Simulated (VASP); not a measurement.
Computed with PBE GGA, VASP's PBE PAW potentials (set 64) (plane waves; VASP 6.6.1).

Input for VASP

**KPOINTS**
```
Regular mesh
0
G
7 7 7
```

File POSCAR:
```
EuS
1
    0.0000000000     2.9850000000     2.9850000000
    2.9850000000     0.0000000000     2.9850000000
    2.9850000000     2.9850000000     0.0000000000
Eu S
1 1
Direct
  0.0000000000   0.0000000000   0.0000000000
  0.5000000000   0.5000000000   0.5000000000
```

### INCAR
```
SYSTEM = EuS
PREC = Accurate
ENCUT = 400
EDIFF = 1E-6
NELM = 100
ALGO = Normal
LREAL = .FALSE.
LASPH = .TRUE.
ISMEAR = 1
SIGMA = 0.01
GGA = PE
LMAXMIX = 6
LWAVE = .FALSE.
LCHARG = .FALSE.
ISIF = 2
```

POTCAR, in this order: Eu_2 S (PBE.64 set). Program: vasp_std.

The run wrote:

### OSZICAR
```
       N       E                     dE             d eps       ncg     rms          rms(c)
DAV:   1     0.575907131479E+02    0.57591E+02   -0.51610E+03   480   0.903E+02
DAV:   2    -0.550945323612E+01   -0.63100E+02   -0.58671E+02   655   0.262E+02
DAV:   3    -0.107924975065E+02   -0.52830E+01   -0.52209E+01   712   0.590E+01
DAV:   4    -0.109121038162E+02   -0.11961E+00   -0.11930E+00   706   0.732E+00
DAV:   5    -0.109153076616E+02   -0.32038E-02   -0.32079E-02   738   0.115E+00    0.123E+01
DAV:   6    -0.105984140159E+02    0.31689E+00   -0.97374E-01   696   0.563E+00    0.875E+00
DAV:   7    -0.106120010934E+02   -0.13587E-01   -0.16391E-01   776   0.265E+00    0.328E+00
DAV:   8    -0.106169621026E+02   -0.49610E-02   -0.20832E-02   658   0.985E-01    0.173E-01
DAV:   9    -0.106173491252E+02   -0.38702E-03   -0.83352E-04   599   0.244E-01    0.126E-01
DAV:  10    -0.106177008491E+02   -0.35172E-03   -0.52390E-04   576   0.163E-01    0.779E-02
DAV:  11    -0.106176869051E+02    0.13944E-04   -0.10487E-04   709   0.616E-02    0.200E-02
DAV:  12    -0.106176877958E+02   -0.89069E-06   -0.35959E-06   638   0.163E-02
   1 F= -.10617688E+02 E0= -.10617689E+02  d E =0.507105E-05
```

File OUTCAR:
```
------------------------ aborting loop because EDIFF is reached ----------------------------------------
  FORCE on cell =-STRESS in cart. coord.  units (eV):
  Direction    XX          YY          ZZ          XY          YZ          ZX
  --------------------------------------------------------------------------------------
  Total       -0.8161433     -0.8161433     -0.8161433     -0.0000000      0.0000000     -0.0000000
  in kB      -24.5818182    -24.5818182    -24.5818182     -0.0000000      0.0000000     -0.0000000
  external PRESSURE =     -24.5818182 kB  Pullay stress =       0.0000000 kB
  volume of cell :       53.19
      direct lattice vectors                 reciprocal lattice vectors
     0.000000000  2.985000000  2.985000000    -0.167504188  0.167504188  0.167504188
     2.985000000  0.000000000  2.985000000     0.167504188 -0.167504188  0.167504188
     2.985000000  2.985000000  0.000000000     0.167504188  0.167504188 -0.167504188
  FREE ENERGIE OF THE ION-ELECTRON SYSTEM (eV)
  ---------------------------------------------------
  free  energy   TOTEN  =       -10.6176877958 eV

  energy  without entropy=      -10.6176928668  energy(sigma->0) =      -10.61768949
```
(Selected blocks of OUTCAR.)

OUTCAR:
```
 val. band max:        1.6583639771   @ k =   0.0000   0.0000   0.0000

 cond. band min:       3.8569355065   @ k =   0.4286   0.4286   0.0000


 Fermi energy:         1.6667826535

 k-point     1 :       0.0000    0.0000    0.0000
  band No.  band energies     occupation
      1     -14.5243      2.00000
      2     -14.5243      2.00000
      3     -14.5243      2.00000
      4      -9.2733      2.00000
      5       1.6584      2.00000
      6       1.6584      2.00000
      7       1.6584      1.99999
      8       5.3285      0.00000
      9       5.7583      0.00000
     10       5.7583      0.00000
     11       5.7583      0.00000

 k-point     2 :       0.1429    0.0000    0.0000
  band No.  band energies     occupation
      1     -14.6119      2.00000
      2     -14.5295      2.00000
      3     -14.5295      2.00000
      4      -9.1036      2.00000
      5       0.9281      2.00000
      6       1.3485      2.00000
      7       1.3485      2.00000
      8       5.7067      0.00000
      9       6.1008      0.00000
     10       6.1008      0.00000
     11       6.3325      0.00000

 k-point     3 :       0.2857    0.0000    0.0000
  band No.  band energies     occupation
      1     -14.7948      2.00000
      2     -14.5411      2.00000
      3     -14.5411      2.00000
      4      -8.7222      2.00000
      5      -0.2147      2.00000
      6       0.8066      2.00000
      7       0.8066      2.00000
      8       6.0514      0.00000
      9       7.0227      0.00000
     10       7.0227      0.00000
     11       7.9060      0.00000

 k-point     4 :       0.4286    0.0000    0.0000
  band No.  band energies     occupation
      1     -14.9298      2.00000
      2     -14.5503      2.00000
      3     -14.5503      2.00000
      4      -8.4102      2.00000
      5      -0.9389      2.00000
      6       0.4609      2.00000
      7       0.4609      2.00000
      8       6.8910      0.00000
      9       8.2144      0.00000
...
```

The 4f electrons are frozen in the core of the lanthanide potential, so 4f levels, which can set the real gap, and their magnetism are missing.

The compound is EuS in the rock salt structure. The cell was not relaxed at this level. The run is one of a series of settings (ISMEAR = 1, SIGMA = 0.01 against the base run), some of them coarse on purpose.
